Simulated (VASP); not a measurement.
**A VASP study of ZrW (LDA): structure first, properties next**

Wanted: the relaxed cell of ZrW and its properties. The steps: full relaxation (LDA), second relaxation, density, ELF and potential (LDA), bands along the symmetry lines (LDA), total and projected DOS (LDA), vibrations at Γ (LDA) and band structure (LDA + SOC). The cell is invented: it takes the structure of a Materials Project entry for MoRu (space group 187 there), with all of its atoms replaced by other elements, volume scaled by an estimate. It may not be a known or stable phase.

Main program and level: VASP 6.6.1; LDA; plane waves and PAW (W, Zr_sv), in the first sound run; inputs show where later runs differ.

This is a report of a sequence of runs, with most program output left out.

## (1) The structure

Before any relaxation, the start is as follows. The structure is hexagonal, space group P-6m2 (No. 187). The conventional cell has a = 3.085 Å, b = 3.085 Å, c = 4.959 Å, α = 90.00°, β = 90.00°, γ = 120.00°. Nearest to W lie 6 Zr at 3.05 Å and 6 W at 3.09 Å. Nearest to Zr lie 6 W at 3.05 Å and 6 Zr at 3.09 Å. It derives from MoRu. it takes the structure of a Materials Project entry for MoRu (space group 187 there), with all of its atoms replaced by other elements, volume scaled by an estimate. Farther neighbours are not listed.

Structure file:

```cif
data_structure
_symmetry_space_group_name_H-M 'P 1'
_symmetry_Int_Tables_number 1
_cell_length_a 3.0854
_cell_length_b 3.0854
_cell_length_c 4.9586
_cell_angle_alpha 90.000
_cell_angle_beta 90.000
_cell_angle_gamma 120.000
_cell_volume 40.88
loop_
_atom_site_label
_atom_site_type_symbol
_atom_site_fract_x
_atom_site_fract_y
_atom_site_fract_z
_atom_site_occupancy
W1 W 0.33333 0.66667 0.00000 1
Zr2 Zr 0.00000 0.00000 0.50000 1
```

## (2) Full relaxation (LDA)

Properties are meant for the cell that this level of theory prefers, so cell and atoms are relaxed first (ISIF = 3) until forces and stress are small; EDIFFG sets the threshold. LDA, the lowest rung, knows the local density alone.

INCAR

```
SYSTEM = ZrW
PREC = Accurate
ENCUT = 400
EDIFF = 1E-06
NELM = 100
ISMEAR = -1
SIGMA = 0.05
LREAL = .FALSE.
ALGO = Normal
GGA = CA
NBANDS = 15
LORBIT = 11
LWAVE = .FALSE.
LCHARG = .FALSE.
IBRION = 2
NSW = 60
ISIF = 3
EDIFFG = -0.01
```

POSCAR

```
ZrW
1.0
    3.0853730000      0.0000000000      0.0000000000
   -1.5426870000      2.6720120000      0.0000000000
    0.0000000000      0.0000000000      4.9586410000
W Zr
1 1
Direct
    0.3333333300      0.6666666700      0.0000000000
    0.0000000000      0.0000000000      0.5000000000
```

KPOINTS

```
Automatic mesh
0
Gamma
10 10 6
0 0 0
```

PAW data sets: W and Zr_sv (LDA family, release 64).

On the command line:

```bash
mpirun -np 1 vasp_std
```

Wall time 3.5 min (1 MPI rank of AMD EPYC 7R43, shared host); peak memory 0.12 GiB.

The k-mesh is coarse for a metal. After so large a change of volume the plane waves of the start cell no longer fit, so the final stress carries a basis-set error. The data set W keeps the semicore shell frozen, which is cheaper and a little less accurate. The run keeps the 12 symmetry operations of its start, so it cannot find a distortion of lower symmetry.

Step by step:

| step | energy less that of the first step (eV) | largest force (eV/Å) | pressure (GPa) | volume (Å³) |
| --- | --- | --- | --- | --- |
| 1 | 0.0000 | 0.0000 | -18.73 | 40.88 |
| 2 | 0.9880 | 0.0000 | 68.41 | 28.30 |
| 3 | -0.3288 | 0.0000 | -1.48 | 36.19 |
| 4 | -0.3308 | 0.0000 | -0.11 | 35.91 |
| 5 | -0.3309 | 0.0000 | 0.39 | 35.82 |
| 6 | -0.3701 | 0.0000 | 0.62 | 35.70 |
| 7 | -0.4664 | 0.0000 | 2.96 | 35.19 |
| 8 | -0.4238 | 0.0000 | -6.95 | 37.24 |
| 9 | -0.4709 | 0.0000 | 0.34 | 35.67 |
| 10 | -0.4709 | 0.0000 | 0.42 | 35.65 |
| 11 | -0.4711 | 0.0000 | -0.32 | 35.78 |
| 12 | -0.4715 | 0.0000 | 0.02 | 35.72 |

| conventional cell, symmetrised | before | after | change |
| --- | --- | --- | --- |
| a (Å) | 3.085 | 2.810 | -8.9 % |
| b (Å) | 3.085 | 2.810 | -8.9 % |
| c (Å) | 4.959 | 5.222 | +5.3 % |
| volume (Å³/atom) | 20.44 | 17.86 | -12.6 % |

Final coordinates:

```cif
data_structure
_symmetry_space_group_name_H-M 'P 1'
_symmetry_Int_Tables_number 1
_cell_length_a 2.8104
_cell_length_b 2.8104
_cell_length_c 5.2221
_cell_angle_alpha 90.000
_cell_angle_beta 90.000
_cell_angle_gamma 120.000
_cell_volume 35.72
loop_
_atom_site_label
_atom_site_type_symbol
_atom_site_fract_x
_atom_site_fract_y
_atom_site_fract_z
_atom_site_occupancy
W1 W 0.33333 0.66667 0.00000 1
Zr2 Zr 0.00000 0.00000 0.50000 1
```

This step gave:

| Quantity | Value |
| --- | --- |
| electrons | 18 |
| bands | 15 |
| irreducible k-points | 56 |
| symmetry operations | 12 |
| free energy (TOTEN) | -22.59 eV |
| energy at zero smearing | -22.58 eV |
| Fermi energy | 9.054 eV |
| pressure | 0.01579 GPa |
| metallic | yes |
| SCF cycles over all ionic steps | 104 |

It ends with forces that vanish by symmetry and a pressure of 0.02 GPa.

## (3) Second relaxation

The basis stayed that of the start cell while the cell moved. A rerun from the cell reached resets it; the error of the finite cutoff stays. The mesh changes with the cell too.

INCAR is that of step 2.

POSCAR

```
ZrW
1.0
    2.8104069510      0.0000000489      0.0000000000
   -1.4052038886      2.4338842363      0.0000000000
    0.0000000000      0.0000000000      5.2221435420
W Zr
1 1
Direct
    0.3333333300      0.6666666700      0.0000000000
    0.0000000000      0.0000000000      0.5000000000
```

KPOINTS

```
Automatic mesh
0
Gamma
11 11 5
0 0 0
```

On the command line:

```bash
mpirun -np 1 vasp_std
```

Run time: 71 s. Hardware: 1 MPI rank; peak memory 0.1 GiB.

The steps of the relaxation:

```
step  energy less that of the first step (eV)  largest force (eV/Å)  pressure (GPa)  volume (Å³)
   1                                   0.0000                0.0000           -0.29        35.72
   2                                  -0.0002                0.0000            0.64        35.55
   3                                  -0.0005                0.0000            0.25        35.62
   4                                  -0.0004                0.0000           -0.29        35.73
   5                                  -0.0005                0.0000           -0.02        35.67
```

```
conventional cell, symmetrised  before  after  change
                         a (Å)   2.810  2.804  -0.2 %
                         b (Å)   2.810  2.804  -0.2 %
                         c (Å)   5.222  5.238  +0.3 %
              volume (Å³/atom)   17.86  17.84  -0.1 %
```

Final coordinates:

```
W Zr
1.0
     2.80434    0.00000    0.00000
    -1.40217    2.42863    0.00000
     0.00000    0.00000    5.23791
W Zr
1 1
Cartesian
  0.0000 1.6191 0.0000
  0.0000 0.0000 2.6190
```

This step gave:

```yaml
irreducible_k_points: 48
free_energy_toten: -22.58 eV
energy_at_zero_smearing: -22.57 eV
fermi_energy: 9.104 eV
pressure: -0.01715 GPa
scf_cycles_over_all_ionic_steps: 41
```

It ends with forces that vanish by symmetry and a pressure of -0.02 GPa. The volume moved by only 0.13 %, so the volume is settled.

## (4) Density, ELF and potential (LDA)

A single point on the relaxed cell gives a clean self-consistent state, with density, ELF and potential written out.

INCAR, as its differences from that of step 3:

```diff
@@ -13,6 +13,5 @@
 LWAVE = .FALSE.
-LCHARG = .FALSE.
-IBRION = 2
-NSW = 60
-ISIF = 3
-EDIFFG = -0.01
+LCHARG = .TRUE.
+ISIF = 2
+LELF = .TRUE.
+LVHAR = .TRUE.
```

POSCAR

```
ZrW
1.0
    2.8043403618      0.0000000497      0.0000000000
   -1.4021705923      2.4286304127      0.0000000000
    0.0000000000      0.0000000000      5.2379057669
W Zr
1 1
Direct
    0.3333333300      0.6666666700      0.0000000000
    0.0000000000      0.0000000000      0.5000000000
```

KPOINTS is that of step 3.

On the command line:

```bash
mpirun -np 1 vasp_std
```

The job ended after 22 s (1 MPI rank; peak memory 0.1 GiB).

This step gave:

```yaml
scf_cycles: 14
pressure: -0.01863 GPa
```

Valence electrons inside each PAW sphere by angular momentum. Sphere charges, by row:

| atom | s (e) | p (e) | d (e) | tot (e) |
| --- | --- | --- | --- | --- |
| W1 | 0.689 | 0.552 | 4.093 | 5.334 |
| Zr2 | 2.255 | 5.964 | 1.997 | 10.22 |

ELF in the ac plane at fractional y = 0.000, with atoms of Zr within 0.2 Å of it. It is the smooth field of the valence electrons, not physical close to the nuclei.

Values, 24 rows by 15 columns, each cell a mean:
```
0.55 0.53 0.46 0.38 0.32 0.27 0.22 0.18 0.18 0.22 0.27 0.32 0.38 0.46 0.53
0.58 0.55 0.48 0.39 0.31 0.24 0.20 0.17 0.17 0.19 0.24 0.31 0.39 0.48 0.55
0.59 0.57 0.51 0.41 0.32 0.25 0.20 0.18 0.18 0.20 0.25 0.32 0.41 0.51 0.57
0.55 0.54 0.50 0.43 0.35 0.29 0.25 0.23 0.23 0.25 0.29 0.35 0.43 0.50 0.54
0.40 0.40 0.39 0.38 0.36 0.34 0.33 0.32 0.32 0.33 0.34 0.36 0.38 0.39 0.40
0.22 0.23 0.23 0.25 0.28 0.33 0.37 0.39 0.39 0.37 0.33 0.28 0.25 0.23 0.23
0.23 0.21 0.17 0.16 0.17 0.23 0.32 0.38 0.38 0.32 0.23 0.17 0.16 0.17 0.21
0.52 0.48 0.36 0.22 0.15 0.16 0.23 0.31 0.31 0.23 0.16 0.15 0.22 0.36 0.48
0.79 0.77 0.68 0.50 0.29 0.17 0.18 0.23 0.23 0.18 0.17 0.29 0.50 0.68 0.77
0.83 0.83 0.79 0.70 0.48 0.26 0.18 0.20 0.20 0.18 0.26 0.48 0.70 0.79 0.83
0.80 0.81 0.81 0.77 0.61 0.36 0.21 0.19 0.19 0.21 0.36 0.61 0.77 0.81 0.81
0.77 0.78 0.80 0.78 0.65 0.40 0.22 0.19 0.19 0.22 0.40 0.65 0.78 0.80 0.78
0.79 0.80 0.81 0.77 0.62 0.36 0.21 0.19 0.19 0.21 0.36 0.62 0.77 0.81 0.80
0.83 0.83 0.80 0.71 0.50 0.27 0.18 0.20 0.20 0.18 0.27 0.50 0.71 0.80 0.83
0.80 0.78 0.70 0.52 0.31 0.18 0.18 0.23 0.23 0.18 0.18 0.31 0.52 0.70 0.78
0.58 0.54 0.42 0.26 0.16 0.16 0.22 0.29 0.29 0.22 0.16 0.16 0.26 0.42 0.54
0.23 0.21 0.17 0.15 0.16 0.22 0.31 0.38 0.38 0.31 0.22 0.16 0.15 0.17 0.21
0.21 0.21 0.21 0.23 0.27 0.32 0.37 0.40 0.40 0.37 0.32 0.27 0.23 0.21 0.21
0.38 0.38 0.37 0.37 0.36 0.35 0.34 0.33 0.33 0.34 0.35 0.36 0.37 0.37 0.38
0.54 0.53 0.49 0.43 0.36 0.30 0.26 0.24 0.24 0.26 0.30 0.36 0.43 0.49 0.53
0.59 0.57 0.51 0.42 0.32 0.25 0.20 0.18 0.18 0.20 0.25 0.32 0.42 0.51 0.57
0.58 0.56 0.49 0.39 0.31 0.24 0.19 0.17 0.17 0.19 0.24 0.31 0.39 0.49 0.56
0.56 0.53 0.46 0.38 0.32 0.26 0.21 0.18 0.18 0.21 0.26 0.32 0.38 0.46 0.53
0.54 0.52 0.45 0.38 0.33 0.28 0.23 0.20 0.20 0.23 0.28 0.33 0.38 0.45 0.52
```
Columns run along a (2.8 Å), rows up along c (5.2 Å). Atoms in or near the plane, at fractional coordinates: Zr at (0.00, 0.50).

Valence density in the ac plane at fractional y = 0.000, with atoms of Zr within 0.2 Å of it. It is the smooth field of the valence electrons, not physical close to the nuclei.

Ten even steps from '0' (0.2 e/Å³) to '9' (6.0 e/Å³):
```
000000000000000
000000000000000
000000000000000
000000000000000
000000000000000
000000000000000
000000000000000
000000000000000
110000000000001
332100000000123
654210000001245
886420000002468
997521000012579
997521000012579
886420000002468
654210000001245
332100000000123
110000000000001
000000000000000
000000000000000
000000000000000
000000000000000
000000000000000
000000000000000
000000000000000
000000000000000
000000000000000
```
Columns run along a (2.8 Å), rows up along c (5.2 Å). Atoms in or near the plane, at fractional coordinates: Zr at (0.00, 0.50).

Electrostatic potential energy in the ac plane at fractional y = 0.000, with atoms of Zr within 0.2 Å of it. With pseudopotentials it is smooth inside the atoms' cores, unlike the true potential.

Ten even steps from '0' (-65 eV) to '9' (1 eV):
```
999987777778999
999988777788999
999998877889999
999999888899999
999999999999999
999999999999999
999999999999999
888999999999988
556789999998765
223578999987532
001357999975310
000146899864100
000136899863100
000136899863100
000146899864100
001357999975310
223578999987532
556789999998765
888999999999988
999999999999999
999999999999999
999999999999999
999999888899999
999998877889999
999988777788999
999987777778999
999887777778899
```
Columns run along a (2.8 Å; values clipped at the 3rd and 97th percentile), rows up along c (5.2 Å). Atoms in or near the plane, at fractional coordinates: Zr at (0.00, 0.50).

In this run the pressure is -0.02 GPa, small enough to go on.

## (5) Bands along the symmetry lines (LDA)

Levels along the symmetry lines show where the bands peak and cross; KPOINTS_OPT computes them in the converged potential.

INCAR

```
SYSTEM = ZrW
PREC = Accurate
ENCUT = 400
EDIFF = 1E-06
NELM = 100
ISMEAR = -1
SIGMA = 0.05
LREAL = .FALSE.
ALGO = Normal
GGA = CA
NBANDS = 21
LORBIT = 11
LWAVE = .FALSE.
LCHARG = .FALSE.
```

POSCAR is that of step 4.

KPOINTS is that of step 4.

KPOINTS_OPT

```
Line mode
16
Line-mode
Reciprocal
  0.00000000   0.00000000   0.00000000 GAMMA
  0.50000000   0.00000000   0.00000000 M

  0.50000000   0.00000000   0.00000000 M
  0.33333333   0.33333333   0.00000000 K

  0.33333333   0.33333333   0.00000000 K
  0.00000000   0.00000000   0.00000000 GAMMA

  0.00000000   0.00000000   0.00000000 GAMMA
  0.00000000   0.00000000   0.50000000 A

  0.00000000   0.00000000   0.50000000 A
  0.50000000   0.00000000   0.50000000 L

  0.50000000   0.00000000   0.50000000 L
  0.33333333   0.33333333   0.50000000 H

  0.33333333   0.33333333   0.50000000 H
  0.00000000   0.00000000   0.50000000 A

  0.50000000   0.00000000   0.50000000 L
  0.50000000   0.00000000   0.00000000 M

  0.33333333   0.33333333   0.00000000 K
  0.33333333   0.33333333   0.50000000 H
```

On the command line:

```bash
mpirun -np 1 vasp_std
```

The job ended after 87 s (1 MPI rank; peak memory 0.12 GiB).

Spin-orbit coupling is off here; with elements this heavy it splits and shifts levels by tenths of an eV or more.

This step gave:

```
SCF cycles : 13
bands      : 21
pressure   : -0.004375 GPa
```

Electronic bands along the path, in eV, zero at the Fermi level; # counts the bands kept:

```csv
point,#2,#3,#4,#5,#6,#7,#8,#9
Γ,-4.22,-1.16,-0.18,-0.18,0.31,1.54,1.54,2.60
0.53 of the way,-2.99,-2.32,-1.18,-0.58,0.57,1.46,2.05,2.30
M,-3.70,-3.44,-0.70,0.02,0.38,0.76,5.46,5.50
0.53 of the way,-3.41,-2.34,-0.80,-0.53,-0.05,0.61,4.08,4.28
K,-1.97,-1.58,-1.32,-1.25,-0.35,1.37,3.35,3.41
0.53 of the way,-2.22,-2.21,-1.99,-0.21,0.25,0.83,1.64,2.67
Γ,-4.22,-1.16,-0.18,-0.18,0.31,1.54,1.54,2.60
0.53 of the way,-4.21,-1.41,-0.62,-0.21,-0.21,1.30,1.30,3.03
A,-4.26,-1.81,-1.13,-0.23,-0.23,1.15,1.15,3.36
0.47 of the way,-3.40,-2.20,-1.38,-1.02,0.60,1.62,1.99,3.67
L,-4.06,-2.90,-2.47,1.47,1.62,2.90,3.65,4.87
0.47 of the way,-3.53,-2.50,-1.64,0.07,0.07,2.48,3.16,4.60
H,-2.46,-2.17,-1.95,-1.19,0.57,1.21,1.67,4.48
0.53 of the way,-3.26,-2.16,-1.51,-0.75,-0.24,1.63,2.27,3.87
A,-4.26,-1.81,-1.13,-0.23,-0.23,1.15,1.15,3.36
jump to L,-4.06,-2.90,-2.47,1.47,1.62,2.90,3.65,4.87
0.47 of the way,-3.95,-2.65,-2.35,0.60,1.14,2.25,4.50,5.52
M,-3.70,-3.44,-0.70,0.02,0.38,0.76,5.46,5.50
jump to K,-1.97,-1.58,-1.32,-1.25,-0.35,1.37,3.35,3.41
0.47 of the way,-2.21,-2.06,-1.64,-1.22,0.24,1.32,2.51,3.91
H,-2.46,-2.17,-1.95,-1.19,0.57,1.21,1.67,4.48
```

Of the projections kept (W, Zr), the largest for each band there; the rest of the weight can lie on other orbitals:

| point | #2 | #3 | #4 | #5 | #6 | #7 | #8 | #9 |
| --- | --- | --- | --- | --- | --- | --- | --- | --- |
| Γ | W 0.58 | Zr 0.57 | W 0.98 | W 0.98 | W 0.72 | Zr 0.98 | Zr 0.98 | W 0.91 |
| M | W 0.71 | Zr 0.82 | Zr 0.52 | W 0.83 | W 0.50 | W 0.77 | Zr 0.70 | W 1.00 |
| K | W 0.86 | W 0.88 | W 0.61 | W 0.97 | Zr 0.86 | Zr 0.75 | Zr 0.54 | W 0.50 |
| Γ | W 0.58 | Zr 0.57 | W 0.98 | W 0.98 | W 0.72 | Zr 0.98 | Zr 0.98 | W 0.91 |
| A | Zr 0.80 | W 0.93 | Zr 0.81 | W 0.98 | W 0.98 | Zr 0.80 | Zr 0.80 | W 0.82 |
| L | W 0.65 | W 0.68 | Zr 0.74 | W 0.90 | W 0.99 | Zr 0.66 | Zr 0.96 | W 0.71 |

There is no gap at this level.

## (6) Total and projected DOS (LDA)

Here the states are counted by energy and projected on the atoms. The mesh is finer than in the run before.

INCAR, as its differences from that of step 5:

```diff
@@ -5,3 +5,3 @@
 NELM = 100
-ISMEAR = -1
+ISMEAR = -5
 SIGMA = 0.05
@@ -14 +14,2 @@
 LCHARG = .FALSE.
+NEDOS = 2001
```

POSCAR is that of step 5.

KPOINTS

```
Automatic mesh
0
Gamma
16 16 8
0 0 0
```

On the command line:

```bash
mpirun -np 1 vasp_std
```

Run time: 2 min. Hardware: 1 MPI rank; peak memory 0.15 GiB.

With tetrahedra the forces and stress of a metal are not exact derivatives of the energy.

This step gave:

```yaml
scf_cycles: 15
irreducible_k_points: 150
free_energy_toten: -22.57 eV
fermi_energy: 9.099 eV
pressure: 0.08439 GPa
dos_at_the_fermi_level: 2.675 states/eV/cell
```

The density of states has structure finer than the step of the table below, so its rows give means over 1 eV, whole bins alone (the curve runs from -12.0 to 7.98 eV). Peaks (eV: height): total -3.2: 3.16, -1.4: 3.88, 0.0: 2.81, 5.6: 3.41; W d -3.2: 1.40, -2.3: 1.45, -1.4: 1.58, 0.9: 1.16; Zr d -1.4: 1.09, 0.0: 0.792, 0.9: 0.758, 5.6: 1.80; W p -2.3: 0.155, -1.4: 0.245, -0.9: 0.184, 0.0: 0.226; W s -4.6: 0.437.

States under -12.0 eV and over 8.0 eV are left out. The density of states by energy, zero at the Fermi level; means over each step; values in states/eV/cell:

| energy (eV) | total | W d | Zr d | W p | W s |
| --- | --- | --- | --- | --- | --- |
| -9 | 0 | 0 | 0 | 0 | 0 |
| -8 | 0.00137 | 4.1e-5 | 1.2e-5 | 5.0e-6 | 8.0e-4 |
| -7 | 0.121 | 0.00527 | 0.00124 | 0.00304 | 0.0697 |
| -6 | 0.230 | 0.0129 | 0.00423 | 0.0134 | 0.122 |
| -5 | 0.613 | 0.164 | 0.0405 | 0.0339 | 0.206 |
| -4 | 1.28 | 0.507 | 0.169 | 0.0536 | 0.157 |
| -3 | 2.36 | 1.03 | 0.412 | 0.105 | 0.0627 |
| -2 | 2.01 | 0.914 | 0.472 | 0.108 | 0.0284 |
| -1 | 2.40 | 1.05 | 0.627 | 0.162 | 0.0267 |
| 0 | 2.18 | 0.846 | 0.612 | 0.174 | 0.0267 |
| 1 | 2.12 | 0.917 | 0.605 | 0.111 | 0.0113 |
| 2 | 1.73 | 0.797 | 0.524 | 0.0521 | 0.00748 |
| 3 | 1.61 | 0.689 | 0.590 | 0.0430 | 0.00828 |
| 4 | 1.51 | 0.511 | 0.721 | 0.0320 | 0.0124 |
| 5 | 2.20 | 0.763 | 1.10 | 0.0389 | 0.0156 |
| 6 | 1.27 | 0.364 | 0.660 | 0.0405 | 0.0169 |
| 7 | 0.762 | 0.172 | 0.349 | 0.0657 | 0.0316 |

The finer mesh and the other smearing move the Fermi level by -0.01 eV from the 11×11×5 run, a small shift, which tests the Fermi level alone. Of the states within 0.3 eV of the Fermi level, the largest shares in the PAW spheres are W d 38 %, Zr d 27 % and W p 9 %. The rest lies in smaller channels or between the spheres.

## (7) Vibrations at Γ (LDA)

Zone-centre modes test whether the atoms sit at a minimum within this cell. IBRION = 8 takes the force constants from linear response, which needs tightly converged orbitals.

INCAR

```
SYSTEM = ZrW
PREC = Accurate
ENCUT = 400
EDIFF = 1E-08
NELM = 100
ISMEAR = -1
SIGMA = 0.05
LREAL = .FALSE.
ALGO = Normal
GGA = CA
NBANDS = 15
LORBIT = 11
LWAVE = .FALSE.
LCHARG = .FALSE.
IBRION = 8
ISIF = 2
```

POSCAR is that of step 6.

KPOINTS

```
Automatic mesh
0
Gamma
11 11 5
0 0 0
```

On the command line:

```bash
mpirun -np 1 vasp_std
```

Elapsed: 9.7 min, on 1 MPI rank; peak memory 0.26 GiB.

Energies printed during the response cycles are not total energies of the cell.

Numbers from this step:

| Property | Result |
| --- | --- |
| bands | 15 |
| irreducible k-points | 48 |
| pressure of the cell | -0.01649 GPa |
| largest force of the cell | 0 eV/Å |
| Fermi energy | 9.104 eV |

The modes at Γ (shares of kinetic energy by element, %) (negative means imaginary):

```csv
mode,frequency (cm⁻¹),symmetry,W %,Zr %
1,-51.9,E',33,67
2,-51.9,E',33,67
3,0.0,acoustic,67,33
4,0.1,acoustic,67,33
5,0.1,acoustic,67,33
6,215.7,A2'',33,67
```

Displacements in mode 1 (-51.9 cm⁻¹), the largest set to 1:
```
W1   0.18 -0.49  0.00
Zr2 -0.36  1.00  0.00
```

Displacements in mode 6 (215.7 cm⁻¹), the largest set to 1:
```
W1   0.00  0.00 -0.50
Zr2  0.00  0.00  1.00
```

The three acoustic modes lie within 0.1 cm⁻¹ of zero, but 2 optical modes are imaginary, so the cell is a saddle point and not a minimum. By the characters of their eigenvectors the optical modes sort into (cm⁻¹) Raman active: E' 52i; infrared active: E' 52i, A2'' 216.

[end of part 1 of 2]

[Lines on the potential files, build, host, timing and source positions are cut from VASP's logs without a mark.]

[Logs are printed without paths, hosts, clocks, repeated set-up lines and the standing remarks that a program may print on its own settings, such as how far it seeks lower states.]

[Hosts, paths, dates, database ids (printed as entryN), source tags and the programs' standing remarks are cut or masked in the printed files.]

[A measured line is paired with the nearest computed mode of its activity, which favours agreement.]

[In band tables of VASP the shares of atoms and orbitals are scaled to a sum of 1 inside the atoms' spheres.]
